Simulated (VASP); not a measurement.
Level of theory: PBEsol GGA, VASP's PBE PAW potentials (set 64) (plane waves; VASP).

The input files of a VASP run:

### KPOINTS
```
kpoints
0
gamma
12 12 12
0 0 0
```

INCAR:
```
# general
SYSTEM   =  NaF
PREC     =  Accurate
ENCUT    =  520   # plane-wave cut-off (eV)
LREAL    =  .FALSE.
LASPH    =  .TRUE.   # aspherical one-centre terms
NBANDS   =  33

# electronic loop
EDIFF    =  1E-7
NELM     =  100   # most electronic steps
ALGO     =  Normal

# smearing
ISMEAR   =  0
SIGMA    =  0.01   # width (eV)

# functional
GGA      =  PS

# output
LWAVE    =  .FALSE.
LCHARG   =  .FALSE.
NEDOS    =  1001   # DOS grid

# other
LOPTICS  =  .TRUE.
CSHIFT   =  0.1
```

File POSCAR:
```
NaF
1.0
  0.0000000000   2.3150000000   2.3150000000
  2.3150000000   0.0000000000   2.3150000000
  2.3150000000   2.3150000000   0.0000000000
Na F
1 1
Direct
  0.0000000000   0.0000000000   0.0000000000
  0.5000000000   0.5000000000   0.5000000000
```

POTCAR, in this order: Na_pv F (PBE.64 set). Program: vasp_std.

Task: Estimate the energy per atom (σ→0), band gap (on the k-mesh).

Result: 
```json
{
  "energy per atom (σ→0)": "-423.0 kJ/mol of atoms",
  "band gap (on the k-mesh)": "6.17 eV"
}
```

OSZICAR:
```
...
DAV:   8    -0.876839663988E+01    0.13373E-02   -0.23181E-02  5697   0.148E+00    0.144E-01
DAV:   9    -0.876868011809E+01   -0.28348E-03   -0.14353E-03  5358   0.206E-01    0.733E-02
DAV:  10    -0.876874877725E+01   -0.68659E-04   -0.36186E-04  5640   0.903E-02    0.232E-02
DAV:  11    -0.876874532222E+01    0.34550E-05   -0.17165E-05  5722   0.442E-02    0.456E-03
DAV:  12    -0.876874581136E+01   -0.48913E-06   -0.28201E-06  5436   0.907E-03    0.276E-03
DAV:  13    -0.876874575612E+01    0.55237E-07   -0.24290E-07  5658   0.245E-03
   1 F= -.87687458E+01 E0= -.87687458E+01  d E =-.291275E-21
 imaginary and real dielectric function
```

The compound is NaF in the rock salt structure. The cell was not relaxed at this level.
